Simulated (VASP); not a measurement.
Calculation: revPBE GGA, VASP's PBE PAW potentials (set 64) (plane waves; VASP 6.6.1).

The input files of a VASP run:

**INCAR**
```
SYSTEM  =  Ir
PREC  =  Accurate; ENCUT  =  520; LREAL  =  .FALSE.
LASPH  =  .TRUE.; ICHARG  =  11
EDIFF  =  1E-7; NELM  =  100; ALGO  =  Normal
LMAXMIX  =  6
ISMEAR  =  0; SIGMA  =  0.05
GGA  =  RE
LWAVE  =  .FALSE.; LCHARG  =  .FALSE.; LORBIT  =  11
```

File POSCAR:
```
Ir
1
    0.0000000000     1.9413480217     1.9413480217
    1.9413480217     0.0000000000     1.9413480217
    1.9413480217     1.9413480217     0.0000000000
Ir
1
Direct
  0.0000000000   0.0000000000   0.0000000000
```

File KPOINTS:
```
k-points along high-symmetry lines
15
Line-mode
Reciprocal
  0.000000   0.000000   0.000000 ! GAMMA
  0.500000   0.000000   0.500000 ! X

  0.500000   0.000000   0.500000 ! X
  0.625000   0.250000   0.625000 ! U

  0.375000   0.375000   0.750000 ! K
  0.000000   0.000000   0.000000 ! GAMMA

  0.000000   0.000000   0.000000 ! GAMMA
  0.500000   0.500000   0.500000 ! L

  0.500000   0.500000   0.500000 ! L
  0.500000   0.250000   0.750000 ! W

  0.500000   0.250000   0.750000 ! W
  0.500000   0.000000   0.500000 ! X
```

POTCAR, in this order: Ir (PBE.64 set). Program: vasp_std. Read from the step before: CHGCAR.

What will the output report for the number of irreducible k-points (NKPTS), largest plane-wave count, number of space-group operations, FFT grid (NGX, NGY, NGZ)?

| Property | Value |
|---|---|
| number of irreducible k-points (NKPTS) | 90 |
| largest plane-wave count | 411 |
| number of space-group operations | 48 |
| FFT grid (NGX, NGY, NGZ) | 20 × 20 × 20 |

The compound is Ir in the fcc structure. It was relaxed first.
